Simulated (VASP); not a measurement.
Computed with PBEsol GGA, VASP's PBE PAW potentials (set 64) (plane waves; VASP 6.6.1).

A VASP calculation is set up with these files.

INCAR:
```
# general
SYSTEM   =  MgSe
PREC     =  Accurate
ENCUT    =  480   # plane-wave cut-off (eV)
LREAL    =  F   # projection in real space or not
LASPH    =  T   # aspherical one-centre terms

# electronic loop
EDIFF    =  1E-7
NELM     =  100
ALGO     =  Normal   # blocked Davidson
LMAXMIX  =  4

# smearing
ISMEAR   =  0   # Gaussian
SIGMA    =  0.05

# functional
GGA      =  PS   # PBEsol

# ions
IBRION   =  2
NSW      =  40
ISIF     =  3   # ions, shape and volume
EDIFFG   =  -0.01
PSTRESS  =  20

# output
LWAVE    =  F
LCHARG   =  F
```

File POSCAR:
```
MgSe
1.0
  0.0000000000   2.6980029359   2.6980029359
  2.6980029359   0.0000000000   2.6980029359
  2.6980029359   2.6980029359   0.0000000000
Mg Se
1 1
Cartesian
  0.0000000000   0.0000000000   0.0000000000
  2.6980029359   2.6980029359   2.6980029359
```

**KPOINTS**
```
Automatic
0
G
8 8 8
```

POTCAR, in this order: Mg Se (PBE.64 set). Program: vasp_std.

Q: What does the run give for the energy per atom (σ→0, without the PV term) and band gap (on the k-mesh)?

A: 
```
Quantity                           Value
------------------------  --------------
energy per atom (σ→0)     -4049 meV/atom
band gap (on the k-mesh)         1.81 eV
```

File OSZICAR:
```
...
DAV:   6    -0.814605468362E+01    0.24310E+00   -0.48853E-01   488   0.327E+00    0.189E+00
DAV:   7    -0.810087409527E+01    0.45181E-01   -0.20763E-01   600   0.223E+00    0.889E-01
DAV:   8    -0.809879034401E+01    0.20838E-02   -0.66854E-03   544   0.572E-01    0.191E-01
DAV:   9    -0.809876163533E+01    0.28709E-04   -0.10178E-04   576   0.763E-02    0.116E-01
DAV:  10    -0.809876020632E+01    0.14290E-05   -0.88622E-05   552   0.486E-02    0.213E-02
DAV:  11    -0.809875864605E+01    0.15603E-05   -0.68434E-06   576   0.143E-02    0.576E-03
DAV:  12    -0.809875870280E+01   -0.56756E-07   -0.29409E-07   600   0.366E-03
   1 F= -.76084420E+01 E0= -.76084420E+01  d E =-.760844E+01
```

The compound is MgSe in the rock salt structure. It was relaxed first under an external pressure of 2 GPa. With PSTRESS set, F and E0 in the last line of OSZICAR include the PV term, while the energies in the DAV lines don't.
